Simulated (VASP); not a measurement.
OSZICAR of a VASP run on In33P32:

### OSZICAR
```
...
RMM:   6    -0.263609159660E+03   -0.15694E-03   -0.16313E-03   673   0.720E-02    0.520E-02
RMM:   7    -0.263609087023E+03    0.72637E-04   -0.26619E-04   636   0.314E-02    0.413E-02
RMM:   8    -0.263609098383E+03   -0.11360E-04   -0.39717E-04   635   0.264E-02    0.232E-02
RMM:   9    -0.263609083244E+03    0.15140E-04   -0.10763E-04   595   0.168E-02    0.131E-02
RMM:  10    -0.263609087799E+03   -0.45554E-05   -0.26741E-05   457   0.809E-03
   4 F= -.26360909E+03 E0= -.26360909E+03  d E =-.276687E+00  mag=     1.0000
       N       E                     dE             d eps       ncg     rms          rms(c)
DAV:   1    -0.263689634459E+03   -0.80551E-01   -0.19459E+01   652   0.688E+00    0.260E+00
RMM:   2    -0.263788069142E+03   -0.98435E-01   -0.11705E+00   652   0.203E+00    0.576E-01
RMM:   3    -0.263810678002E+03   -0.22609E-01   -0.24613E-01   680   0.958E-01    0.635E-01
RMM:   4    -0.263812616560E+03   -0.19386E-02   -0.39216E-02   721   0.402E-01    0.620E-01
RMM:   5    -0.263810690524E+03    0.19260E-02   -0.87070E-03   656   0.191E-01    0.309E-01
RMM:   6    -0.263810856598E+03   -0.16607E-03   -0.72223E-03   653   0.132E-01    0.115E-01
RMM:   7    -0.263810708223E+03    0.14837E-03   -0.83969E-04   661   0.623E-02    0.614E-02
RMM:   8    -0.263810704447E+03    0.37763E-05   -0.12987E-03   658   0.490E-02    0.694E-02
RMM:   9    -0.263810634878E+03    0.69569E-04   -0.27346E-04   637   0.281E-02    0.149E-02
RMM:  10    -0.263810645122E+03   -0.10244E-04   -0.76055E-05   575   0.139E-02    0.168E-02
RMM:  11    -0.263810638133E+03    0.69887E-05   -0.19237E-05   415   0.746E-03
   5 F= -.26381064E+03 E0= -.26381064E+03  d E =-.478237E+00  mag=     1.0000
       N       E                     dE             d eps       ncg     rms          rms(c)
DAV:   1    -0.263812593035E+03   -0.19479E-02   -0.11393E+00   658   0.167E+00    0.520E-01
RMM:   2    -0.263818244018E+03   -0.56510E-02   -0.66733E-02   652   0.489E-01    0.128E-01
RMM:   3    -0.263819495829E+03   -0.12518E-02   -0.13599E-02   676   0.229E-01    0.124E-01
RMM:   4    -0.263819616495E+03   -0.12067E-03   -0.23443E-03   723   0.979E-02    0.115E-01
RMM:   5    -0.263819482134E+03    0.13436E-03   -0.80066E-04   653   0.510E-02    0.304E-02
RMM:   6    -0.263819508630E+03   -0.26496E-04   -0.27589E-04   636   0.292E-02    0.213E-02
RMM:   7    -0.263819492055E+03    0.16575E-04   -0.48208E-05   528   0.130E-02    0.153E-02
RMM:   8    -0.263819495528E+03   -0.34730E-05   -0.68119E-05   550   0.108E-02
   6 F= -.26381950E+03 E0= -.26381950E+03  d E =-.487095E+00  mag=     1.0000
       N       E                     dE             d eps       ncg     rms          rms(c)
DAV:   1    -0.263896522679E+03   -0.77031E-01   -0.25509E+00   658   0.274E+00    0.103E+00
RMM:   2    -0.263908065372E+03   -0.11543E-01   -0.16515E-01   652   0.809E-01    0.298E-01
RMM:   3    -0.263910986873E+03   -0.29215E-02   -0.37938E-02   709   0.382E-01    0.209E-01
RMM:   4    -0.263910780818E+03    0.20605E-03   -0.41045E-03   657   0.149E-01    0.138E-01
RMM:   5    -0.263910732648E+03    0.48170E-04   -0.25591E-03   654   0.929E-02    0.455E-02
RMM:   6    -0.263910723477E+03    0.91705E-05   -0.40305E-04   682   0.439E-02    0.372E-02
RMM:   7    -0.263910696510E+03    0.26967E-04   -0.19066E-04   648   0.236E-02    0.209E-02
RMM:   8    -0.263910704784E+03   -0.82741E-05   -0.83506E-05   617   0.137E-02
   7 F= -.26391070E+03 E0= -.26391070E+03  d E =-.912093E-01  mag=     1.0000
       N       E                     dE             d eps       ncg     rms          rms(c)
DAV:   1    -0.263915901558E+03   -0.52050E-02   -0.51032E-01   720   0.122E+00    0.467E-01
RMM:   2    -0.263918196120E+03   -0.22946E-02   -0.32895E-02   652   0.362E-01    0.134E-01
RMM:   3    -0.263918768183E+03   -0.57206E-03   -0.75077E-03   708   0.170E-01    0.938E-02
RMM:   4    -0.263918723265E+03    0.44917E-04   -0.81705E-04   657   0.668E-02    0.605E-02
RMM:   5    -0.263918714458E+03    0.88068E-05   -0.51453E-04   654   0.416E-02    0.204E-02
RMM:   6    -0.263918711566E+03    0.28918E-05   -0.78920E-05   589   0.196E-02
   8 F= -.26391871E+03 E0= -.26391871E+03  d E =-.992160E-01  mag=     1.0000
       N       E                     dE             d eps       ncg     rms          rms(c)
DAV:   1    -0.263938035521E+03   -0.19321E-01   -0.12098E+00   658   0.190E+00    0.585E-01
RMM:   2    -0.263943977802E+03   -0.59423E-02   -0.76899E-02   652   0.578E-01    0.144E-01
RMM:   3    -0.263945531072E+03   -0.15533E-02   -0.16973E-02   694   0.274E-01    0.145E-01
RMM:   4    -0.263945521205E+03    0.98671E-05   -0.22345E-03   668   0.111E-01    0.106E-01
RMM:   5    -0.263945490522E+03    0.30683E-04   -0.15323E-03   655   0.691E-02    0.379E-02
RMM:   6    -0.263945472263E+03    0.18258E-04   -0.20448E-04   664   0.319E-02    0.266E-02
RMM:   7    -0.263945457812E+03    0.14451E-04   -0.64772E-05   589   0.153E-02    0.200E-02
RMM:   8    -0.263945452953E+03    0.48595E-05   -0.71774E-05   591   0.117E-02
   9 F= -.26394545E+03 E0= -.26394545E+03  d E =-.267414E-01  mag=     1.0000
       N       E                     dE             d eps       ncg     rms          rms(c)
DAV:   1    -0.263947487418E+03   -0.20296E-02   -0.33489E-01   728   0.998E-01    0.309E-01
RMM:   2    -0.263949105081E+03   -0.16177E-02   -0.21008E-02   652   0.303E-01    0.758E-02
RMM:   3    -0.263949525962E+03   -0.42088E-03   -0.46458E-03   694   0.144E-01    0.747E-02
RMM:   4    -0.263949523444E+03    0.25174E-05   -0.61760E-04   670   0.585E-02    0.541E-02
RMM:   5    -0.263949514674E+03    0.87702E-05   -0.40711E-04   655   0.360E-02    0.198E-02
RMM:   6    -0.263949509744E+03    0.49297E-05   -0.55484E-05   557   0.167E-02
  10 F= -.26394951E+03 E0= -.26394951E+03  d E =-.307982E-01  mag=     1.0000
       N       E                     dE             d eps       ncg     rms          rms(c)
DAV:   1    -0.263956193748E+03   -0.66791E-02   -0.92369E-01   652   0.163E+00    0.519E-01
RMM:   2    -0.263961557149E+03   -0.53634E-02   -0.62048E-02   652   0.508E-01    0.116E-01
RMM:   3    -0.263962747058E+03   -0.11899E-02   -0.12270E-02   678   0.237E-01    0.111E-01
RMM:   4    -0.263962789215E+03   -0.42157E-04   -0.18998E-03   700   0.100E-01    0.854E-02
RMM:   5    -0.263962741279E+03    0.47936E-04   -0.79706E-04   653   0.543E-02    0.245E-02
RMM:   6    -0.263962738886E+03    0.23925E-05   -0.12127E-04   656   0.259E-02    0.166E-02
RMM:   7    -0.263962734129E+03    0.47579E-05   -0.41204E-05   509   0.126E-02
  11 F= -.26396273E+03 E0= -.26396273E+03  d E =-.132244E-01  mag=     1.0000
       N       E                     dE             d eps       ncg     rms          rms(c)
DAV:   1    -0.263962783501E+03   -0.44615E-04   -0.18627E-01   712   0.732E-01    0.236E-01
RMM:   2    -0.263963871843E+03   -0.10883E-02   -0.12574E-02   652   0.229E-01    0.526E-02
RMM:   3    -0.263964101913E+03   -0.23007E-03   -0.24195E-03   671   0.106E-01    0.482E-02
RMM:   4    -0.263964112112E+03   -0.10198E-04   -0.39985E-04   704   0.459E-02    0.374E-02
RMM:   5    -0.263964102505E+03    0.96069E-05   -0.14718E-04   652   0.242E-02    0.106E-02
RMM:   6    -0.263964102688E+03   -0.18350E-06   -0.24941E-05   428   0.117E-02
  12 F= -.26396410E+03 E0= -.26396410E+03  d E =-.145929E-01  mag=     1.0000
       N       E                     dE             d eps       ncg     rms          rms(c)
DAV:   1    -0.263966095361E+03   -0.19929E-02   -0.34979E-01   652   0.101E+00    0.332E-01
RMM:   2    -0.263968109216E+03   -0.20139E-02   -0.24127E-02   652   0.320E-01    0.755E-02
RMM:   3    -0.263968598575E+03   -0.48936E-03   -0.51762E-03   697   0.151E-01    0.789E-02
RMM:   4    -0.263968590953E+03    0.76224E-05   -0.62848E-04   663   0.617E-02    0.602E-02
RMM:   5    -0.263968565523E+03    0.25430E-04   -0.46449E-04   652   0.385E-02    0.183E-02
RMM:   6    -0.263968561977E+03    0.35459E-05   -0.60563E-05   548   0.179E-02
  13 F= -.26396856E+03 E0= -.26396856E+03  d E =-.445929E-02  mag=     1.0000
       N       E                     dE             d eps       ncg     rms          rms(c)
DAV:   1    -0.263968373449E+03    0.19207E-03   -0.40631E-02   728   0.347E-01    0.117E-01
RMM:   2    -0.263968620894E+03   -0.24744E-03   -0.30373E-03   652   0.112E-01    0.272E-02
RMM:   3    -0.263968688236E+03   -0.67342E-04   -0.69321E-04   703   0.538E-02    0.295E-02
RMM:   4    -0.263968687904E+03    0.33257E-06   -0.83752E-05   613   0.220E-02
  14 F= -.26396869E+03 E0= -.26396869E+03  d E =-.458522E-02  mag=     1.0000
       N       E                     dE             d eps       ncg     rms          rms(c)
DAV:   1    -0.263968682448E+03    0.57884E-05   -0.58578E-03   674   0.133E-01    0.405E-02
RMM:   2    -0.263968721411E+03   -0.38964E-04   -0.44085E-04   652   0.428E-02    0.841E-03
RMM:   3    -0.263968726119E+03   -0.47078E-05   -0.62882E-05   588   0.183E-02    0.819E-03
RMM:   4    -0.263968725811E+03    0.30796E-06   -0.10089E-05   374   0.769E-03
  15 F= -.26396873E+03 E0= -.26396873E+03  d E =-.462312E-02  mag=     1.0000
       N       E                     dE             d eps       ncg     rms          rms(c)
DAV:   1    -0.263969854003E+03   -0.11279E-02   -0.66594E-02   652   0.460E-01    0.177E-01
RMM:   2    -0.263970212325E+03   -0.35832E-03   -0.56385E-03   653   0.150E-01    0.473E-02
RMM:   3    -0.263970307301E+03   -0.94976E-04   -0.13555E-03   731   0.701E-02    0.374E-02
RMM:   4    -0.263970286509E+03    0.20793E-04   -0.12762E-04   652   0.265E-02    0.212E-02
RMM:   5    -0.263970286629E+03   -0.12018E-06   -0.11068E-04   652   0.182E-02    0.101E-02
RMM:   6    -0.263970285045E+03    0.15837E-05   -0.13995E-05   394   0.853E-03
  16 F= -.26397029E+03 E0= -.26397029E+03  d E =-.155923E-02  mag=     1.0000
```

**Question.** Which electronic solver shows in the log?

**Answer.** Each ionic step opens with blocked Davidson (DAV) and goes on with RMM-DIIS (RMM). The INCAR had ALGO = Fast.

**Question.** How was spin treated?

**Answer.** Collinear spin (ISPIN = 2): the summary line carries one mag value, 1.00 μB in the cell.

**Question.** Can the final energy be trusted as converged?

**Answer.** The calculation finished and met its thresholds. It stopped with EDIFF = 1E-5, NELM = 100, NSW = 60 and EDIFFG = -0.03 after 16 ionic steps (PBE GGA, plane waves, VASP's PBE PAW potentials (set 64)). The supercell is sampled at Γ alone, which is coarse: total energies, pressure and levels can be off, energies of defects by several tenths of an eV.

The cell is a supercell with a defect, built from InP (zinc blende): In_i. The total moment is imposed (NUPDOWN), so this need not be the lowest spin state.
